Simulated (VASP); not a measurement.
A cell of CeH₂ (space group Fm-3m) near equilibrium:

```xyz
3
Lattice="0.0000 2.7412 2.7412 2.7412 0.0000 2.7412 2.7412 2.7412 0.0000" Properties=species:S:1:pos:R:3 pbc="T T T"
Ce     0.0000     0.0000     0.0000
H      4.1118     4.1118     4.1118
H      1.3706     1.3706     1.3706
```

Computed with r2SCAN meta-GGA, VASP's PBE PAW potentials (set 64) (plane waves; VASP 6.6.1).

The run has a spin-polarised start.

```json
[
 {"run": "as it is", "ΔE (meV/atom)": "0.0", "σxx": "-0.16", "σyy": "-0.16", "σzz": "-0.16", "largest shear component, with its sign (GPa)": "0.00", "largest force (eV/Å)": "0.000", "moment (μB)": "1.06"},
 {"run": "after one change", "ΔE (meV/atom)": "6.1", "σxx": "-3.07", "σyy": "-3.07", "σzz": "-3.07", "largest shear component, with its sign (GPa)": "0.00", "largest force (eV/Å)": "0.000", "moment (μB)": "1.21"}
]
```
Stress is in GPa, positive when the cell is compressed.

**Question.** Which change was made?
(A) isotropic strain of -1.0 %
(B) isotropic strain of +2.0 %
(C) biaxial strain of -1.0 % in the xz plane
(D) atom 1 (Ce) moved by 0.200 Å along x

**Answer.** B, isotropic strain of +2.0 %

The structure comes from a computed database's CeH2 entry (Fm-3m); how it stands against other phases isn't given here. The spin order is the one that the start imposed; others were not tried in this run.
